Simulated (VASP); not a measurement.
# VMoO2 (R-3m) in VASP: single point with r2SCAN

Aim: the single point of VMoO2 with r2SCAN.

All numbers are computed with VASP 6.6.1; they aren't measurements. Logs are shortened: lines on timing, memory, paths and dates and some standing lists are left out, and cuts for length are marked.

## 1. The structure

Symmetry: R-3m, No. 166, trigonal system. Conventional cell: a = 2.857 Å, b = 2.857 Å, c = 15.609 Å, α = 90.00°, β = 90.00°, γ = 120.00°. Around V (site symmetry -3m) lie 6 O at 1.96 Å. Around Mo (site symmetry -3m) lie 6 O at 2.25 Å. Around O (site symmetry 3m) lie 3 V at 1.96 Å and 3 Mo at 2.25 Å.

The cell was built by a generator and needn't be a form met in nature.

## 2. Single point, r2SCAN

File POSCAR:

```
VMoO2
1.0
    1.4283194700      2.4739219800      0.0000000000
   -1.4283194700      2.4739219800      0.0000000000
    0.0000000000     -1.6492780200      5.2030037400
V Mo O
1 1 2
Direct
    0.5000000000      0.5000000000      0.5000000000
    0.0000000000      0.0000000000      0.0000000000
    0.2350000000      0.2350000000      0.7050000000
    0.7650000000      0.7650000000      0.2950000000
```

File INCAR.step1:

```
  ALGO = Normal
  EDIFF = 1E-4
  ENCUT = 520
  GGA = PE
  ISMEAR = -5
  LASPH = T
  LCHARG = F
  LMAXMIX = 4
  LREAL = F
  LWAVE = T
  NBANDS = 28
  NELM = 100
  PREC = Accurate
  SIGMA = 0.1
```

File INCAR.step2:

```
  ALGO = Normal
  EDIFF = 1E-6
  ENCUT = 520
  ISIF = 2
  ISMEAR = -1
  ISTART = 1
  LASPH = T
  LCHARG = F
  LMAXMIX = 4
  LMIXTAU = T
  LORBIT = 11
  LREAL = F
  LWAVE = F
  METAGGA = R2SCAN
  NBANDS = 28
  NELM = 100
  PREC = Accurate
  SIGMA = 0.1
```

File KPOINTS:

```
k-points
0
Gamma
  10 10 10
```

Potentials or basis: VASP PAW PBE potentials, release 64 (V_sv, Mo_sv, O).

Launch:

```sh
$ cat potpaw_PBE.64/V_sv/POTCAR potpaw_PBE.64/Mo_sv/POTCAR potpaw_PBE.64/O/POTCAR > POTCAR
$ cp INCAR.step1 INCAR
$ mpirun -np 1 vasp_std > vasp.out
$ cp INCAR.step2 INCAR
$ mpirun -np 1 vasp_std > vasp.out
```

OUTCAR:

```text
EDIFF = 1E-6
   ENCUT = 520
   ISIF = 2
   ISMEAR = -1
   ISTART = 1
   LASPH = T
   LORBIT = 11
   LREAL = F
   METAGGA = R2SCAN
   NELM = 100
   PREC = Accurate

 ion  position               nearest neighbor table
   1  0.500  0.500  0.500-   3 1.96   4 1.96   3 1.96   3 1.96   4 1.96   4 1.96   2 3.08   2 3.08
                             2 3.08   2 3.08   2 3.08   2 3.08
   2  0.000  0.000  0.000-   3 2.25   4 2.25   4 2.25   4 2.25   3 2.25   3 2.25   1 3.08   1 3.08
                             1 3.08   1 3.08   1 3.08   1 3.08
   3  0.235  0.235  0.705-   1 1.96   1 1.96   1 1.96   2 2.25   2 2.25   2 2.25
   4  0.765  0.765  0.295-   1 1.96   1 1.96   1 1.96   2 2.25   2 2.25   2 2.25

  LATTYP: Found a trigonal (rhomboedric) cell.
 ALAT       =     5.4581482288
 COS(alpha) =     0.8630411193

  Lattice vectors:

 A1 = (  -1.4283194700,   0.8246439600,   5.2030037400)
 A2 = (   0.0000000000,  -1.6492780200,   5.2030037400)
 A3 = (   1.4283194700,   0.8246439600,   5.2030037400)

Analysis of symmetry for initial positions (statically):
=====================================================================
 Subroutine PRICEL returns:
 Original cell was already a primitive cell.

 Routine SETGRP: Setting up the symmetry group for a
 trigonal (rhombohedral) supercell.

 Subroutine GETGRP returns: Found 12 space group operations
 (whereof 12 operations were pure point group operations)
 out of a pool of 12 trial point group operations.

The static configuration has the point symmetry D_3d.

Analysis of symmetry for dynamics (positions and initial velocities):
=====================================================================
 Subroutine PRICEL returns:
 Original cell was already a primitive cell.

 Routine SETGRP: Setting up the symmetry group for a
 trigonal (rhombohedral) supercell.

 Subroutine GETGRP returns: Found 12 space group operations
 (whereof 12 operations were pure point group operations)
 out of a pool of 12 trial point group operations.

The dynamic configuration has the point symmetry D_3d.

 Subroutine INISYM returns: Found 12 space group operations
 (whereof 12 operations are pure point group operations),
 and found     1 'primitive' translations

----------------------------------------------------------------------------------------

                                     Primitive cell

  volume of cell :      36.7702

  direct lattice vectors                    reciprocal lattice vectors
     1.428319470  2.473921980  0.000000000     0.350061741  0.202108233  0.064065429
    -1.428319470  2.473921980  0.000000000    -0.350061741  0.202108233  0.064065429
     0.000000000 -1.649278020  5.203003740     0.000000000  0.000000000  0.192196671

  length of vectors
     2.856639017  2.856639017  5.458146746     0.409261945  0.409261945  0.192196671

  position of ions in fractional coordinates (direct lattice)
     0.500000000  0.500000000  0.500000000
     0.000000000  0.000000000  0.000000000
     0.235000000  0.235000000  0.705000000
     0.765000000  0.765000000  0.295000000

  ion indices of the primitive-cell ions
   primitive index   ion index
                 1           1
                 2           2
                 3           3
                 4           4

----------------------------------------------------------------------------------------

 KPOINTS: k-points

Automatic generation of k-mesh.
 Grid dimensions read from file:
 generate k-points for:   10   10   10

 Generating k-lattice:

  Cartesian coordinates                     Fractional coordinates (reciprocal lattice)
     0.035006174  0.020210823  0.006406543     0.100000000 -0.000000000  0.000000000
    -0.035006174  0.020210823  0.006406543    -0.000000000  0.100000000  0.000000000
     0.000000000  0.000000000  0.019219667     0.000000000  0.000000000  0.100000000

  Length of vectors
     0.040926194  0.040926194  0.019219667

  Shift w.r.t. Gamma in fractional coordinates (k-lattice)
     0.000000000  0.000000000  0.000000000

 Subroutine IBZKPT returns following result:
 ===========================================

 Found    116 irreducible k-points:

 Following reciprocal coordinates:
            Coordinates               Weight
  0.000000  0.000000  0.000000      1.000000
  0.100000  0.000000 -0.000000      6.000000
  0.200000  0.000000 -0.000000      6.000000
  0.300000  0.000000  0.000000      6.000000
  0.400000  0.000000  0.000000      6.000000
  0.500000  0.000000  0.000000      3.000000
[... 16 lines left out ...]
  0.300000  0.300000  0.000000      6.000000
  0.400000  0.300000  0.000000     12.000000
 [... further k-points ...]
   k-points           NKPTS =    116   k-points in BZ     NKDIM =    116   number of bands    NBANDS=     28
   number of dos      NEDOS =    301   number of ions     NIONS =      4
   total plane-waves  NPLWV =  24192
   dimension x,y,z NGX =    24 NGY =   24 NGZ =   42
   dimension x,y,z NGXF=    48 NGYF=   48 NGZF=   84
   ions per type =               1   1   2
   NGX,Y,Z   is equivalent  to a cutoff of  13.97, 13.97, 12.79 a.u.
   NGXF,Y,Z  is equivalent  to a cutoff of  27.93, 27.93, 25.58 a.u.
 SYSTEM =  unknown system
   PREC   = accura    normal or accurate (medium, high low for compatibility)
   ISTART =      1    job   : 0-new  1-cont  2-samecut
   ICHARG =      0    charge: 1-file 2-atom 10-const
   ISPIN  =      1    spin polarized calculation?
   LNONCOLLINEAR =      F non collinear calculations
   LSORBIT =      F    spin-orbit coupling
   LASPH  =      T    aspherical Exc in radial PAW
   ENCUT  =  520.0 eV  38.22 Ry    6.18 a.u.   5.31  5.31 10.15*2*pi/ulx,y,z
   NELM   =    100;   NELMIN=  2; NELMDL=  0     # of ELM steps
   EDIFF  = 0.1E-05   stopping-criterion for ELM
   LREAL  =      F    real-space projection
   EDIFFG = 0.1E-04   stopping-criterion for IOM
   NSW    =      0    number of steps for IOM
   IBRION =     -1    ionic relax: 0-MD 1-quasi-New 2-CG
   NFREE  =      0    steps in history (QN), initial steepest desc. (CG)
   ISIF   =      2    stress and relaxation
   ISYM   =      2    0-nonsym 1-usesym 2-fastsym
   POTIM  = 0.5000    time-step for ionic-motion
   TEBEG  =    0.0;   TEEND  =   0.0 temperature during run
   PSTRESS=    0.0 pullay stress
   NELECT =      39.0000    total number of electrons
   NUPDOWN=      -1.0000    fix difference up-down
   EMIN   =  10.00;   EMAX   =-10.00  energy-range for DOS
   EFERMI =   0.00;   METHOD = LEGACY
   ISMEAR =    -1;   SIGMA  =   0.10  broadening in eV -4-tet -1-fermi 0-gaus
   EFERMI_NEDOS =   21; number of points for ismear=-14 and -15
   IALGO  =     38    algorithm
   IMIX   =      4    mixing-type and parameters
     AMIX     =   0.40;   BMIX     =  1.00
     AMIX_MAG =   1.60;   BMIX_MAG =  1.00
  volume/ion in A,a.u.               =       9.19        62.03
  Fermi-wavevector in a.u.,A,eV,Ry     =   1.669544  3.154981 37.924569  2.787377
  Thomas-Fermi vector in A             =   2.755198
   LORBIT       =     11    0 simple, 1 ext, 2 COOP (PROOUT), +10 PAW based schemes
   METAGGA = R2SCAN    functional components
   LHFCALC =     F    Hartree Fock is set to
   AEXX    =    0.0000 exact exchange contribution
   IVDW    =     0    specifies the selected vdW correction
   LEPSILON=     F    determine dielectric tensor
   LRPA    =     F    only Hartree local field effects (RPA)
 non-spin polarized calculation
  energy-cutoff  :      520.00
  volume of cell :       36.77
 maximum number of plane-waves:      1003
 NGX is ok and might be reduce to    24

 number of electron      39.0000006 magnetization

 Free energy of the ion-electron system (eV)
  ---------------------------------------------------
  ext. energy  EPLUGINS =         0.00000000
  ---------------------------------------------------
  free energy    TOTEN  =       -56.19768208 eV

  energy without entropy =      -56.04654351  energy(sigma->0) =      -56.12211279

 E-fermi :  13.7234     XC(G=0): -14.6197

 val. band max:       13.7134801802   @ k =   0.2000   0.0000   0.2000
 cond. band min:      13.7290010463   @ k =  -0.4000   0.0000   0.2000
 fundamental gap:      0.0155208662
 Fermi energy:        13.7233804475

 k-point     1 :       0.0000    0.0000    0.0000
  band No.  band energies     occupation
      1     -54.1003      2.00000
      2     -50.7032      2.00000
      3     -27.0873      2.00000
      4     -26.7293      2.00000
      5     -26.7292      2.00000
      6     -24.4329      2.00000
[... 20 lines left out ...]
     27      17.5855      0.00000
     28      18.8187      0.00000

 k-point     2 :       0.1000    0.0000   -0.0000
  band No.  band energies     occupation
      1     -54.0936      2.00000
      2     -50.6890      2.00000
      3     -27.0704      2.00000
      4     -26.7848      2.00000
      5     -26.7401      2.00000
      6     -24.4163      2.00000
[... 20 lines left out ...]
     27      17.5346      0.00000
     28      19.8267      0.00000

 k-point     3 :       0.2000    0.0000   -0.0000
  band No.  band energies     occupation
      1     -54.0758      2.00000
      2     -50.6517      2.00000
      3     -27.0273      2.00000
      4     -26.9270      2.00000
      5     -26.7683      2.00000
      6     -24.3717      2.00000
[... 20 lines left out ...]
     27      17.3913      0.00000
     28      21.6845      0.00000

 k-point     4 :       0.3000    0.0000    0.0000
  band No.  band energies     occupation
      1     -54.0538      2.00000
      2     -50.6052      2.00000
      3     -27.1043      2.00000
      4     -26.9682      2.00000
      5     -26.8030      2.00000
      6     -24.3155      2.00000
[... 20 lines left out ...]
     27      18.6426      0.00000
     28      23.6483      0.00000

 k-point     5 :       0.4000    0.0000    0.0000
  band No.  band energies     occupation
      1     -54.0360      2.00000
      2     -50.5673      2.00000
      3     -27.2400      2.00000
      4     -26.9250      2.00000
      5     -26.8309      2.00000
      6     -24.4247      2.00000
[... 20 lines left out ...]
     27      19.3733      0.00000
     28      23.9410      0.00000

 k-point     6 :       0.5000    0.0000    0.0000
  band No.  band energies     occupation
      1     -54.0291      2.00000
      2     -50.5527      2.00000
      3     -27.2913      2.00000
      4     -26.9082      2.00000
      5     -26.8416      2.00000
      6     -24.5194      2.00000
[... 463 lines left out ...]
      5     -26.9095      2.00000
      6     -24.3482      2.00000
[... 20 lines left out ...]
     27      20.6834      0.00000
     28      25.0432      0.00000

 k-point    22 :      -0.2000    0.2000    0.0000
  band No.  band energies     occupation
      1     -54.0436      2.00000
      2     -50.5835      2.00000
      3     -27.1274      2.00000
      4     -26.9517      2.00000
      5     -26.8715      2.00000
      6     -24.2845      2.00000
[... 20 lines left out ...]
     27      18.9762      0.00000
     28      24.6084      0.00000

 k-point    23 :       0.3000    0.3000    0.0000
  band No.  band energies     occupation
      1     -54.0538      2.00000
      2     -50.6052      2.00000
      3     -27.1063      2.00000
      4     -26.9701      2.00000
      5     -26.8033      2.00000
      6     -24.3151      2.00000
[... 20 lines left out ...]
     27      17.5135      0.00000
     28      22.6553      0.00000

 k-point    24 :       0.4000    0.3000    0.0000
  band No.  band energies     occupation
      1     -54.0415      2.00000
      2     -50.5790      2.00000
      3     -27.1771      2.00000
      4     -26.9436      2.00000
      5     -26.8471      2.00000
      6     -24.3038      2.00000
[... 20 lines left out ...]
     27      18.5297      0.00000
     28      23.1197      0.00000

 [... further k-points ...]
[... 5 lines left out ...]
  --------------------------------------------------------------------------------------
  -------------------------------------------------------------------------------------
  Total        4.4423649      4.4423652      8.8663718      0.0000000      0.0000056      0.0000000
  in kB      193.5661109    193.5661248    386.3323112      0.0000000      0.0002450      0.0000000
  external PRESSURE =     257.8215156 kB  Pullay stress =       0.0000000 kB

 VOLUME and BASIS-vectors are now :
 -----------------------------------------------------------------------------
  energy-cutoff  :      520.00
  volume of cell :       36.77
      direct lattice vectors                 reciprocal lattice vectors
     1.428319470  2.473921980  0.000000000     0.350061741  0.202108233  0.064065429
    -1.428319470  2.473921980  0.000000000    -0.350061741  0.202108233  0.064065429
     0.000000000 -1.649278020  5.203003740     0.000000000  0.000000000  0.192196671

 POSITION                                       TOTAL-FORCE (eV/Angst)
 -----------------------------------------------------------------------------------
      0.00000      1.64928      2.60150        -0.000000     -0.000000      0.000000
      0.00000      0.00000      0.00000         0.000000     -0.000000      0.000000
      0.00000      0.00000      3.66812         0.000000      0.000001      2.293851
      0.00000      3.29856      1.53489         0.000000     -0.000001     -2.293851
 -----------------------------------------------------------------------------------
    total drift:                               -0.000000      0.000000     -0.000000

  FREE ENERGIE OF THE ION-ELECTRON SYSTEM (eV)
  ---------------------------------------------------
  free  energy   TOTEN  =       -56.1976820795 eV

  energy  without entropy=      -56.0465435100  energy(sigma->0) =      -56.12211279

 total charge

# of ion       s       p       d       tot
------------------------------------------
    1        2.224   6.257   3.329  11.810
    2        2.196   6.133   4.038  12.367
    3        1.559   3.584   0.000   5.143
    4        1.559   3.584   0.000   5.143
--------------------------------------------------
tot          7.539  19.558   7.367  34.464
```

Run time: 5.8 min. Hardware: 1 thread of AMD EPYC 9R45 (Zen 5), shared host; peak memory 0.22 GiB.

Results:

* Free energy: -56.1977 eV
* Pressure: 25.8 GPa
* Largest force: 2.294 eV/Å
* Band gap on the k mesh: none (metal or under the smearing width)
* Valence electrons inside the program's atomic spheres: V 11.81; Mo 12.37; O 5.14

Forces in eV/Å, atoms in the order of the input:
```
V    0.000  0.000  0.000
Mo   0.000  0.000  0.000
O    0.000  0.000  2.294
O    0.000  0.000 -2.294
```

Stress tensor (GPa, compression positive):
```
19.36  0.00  0.00
 0.00 19.36  0.00
 0.00  0.00 38.63
```

Caveat: so large a pressure means that the cell lies far from this level's equilibrium, or that cutoff or potentials fall short; the potentials were made for another functional, which shifts forces and pressure; an odd number of electrons without spin polarisation forces a metal; a magnetic or distorted state may lie lower; the run has no spin polarisation; semilocal functionals often make such compounds metallic where correlation or magnetic order opens a gap, which also shifts bond lengths. With open d or f shells a metallic result of r2SCAN can be an artefact of self-interaction; +U or a hybrid may open a gap.
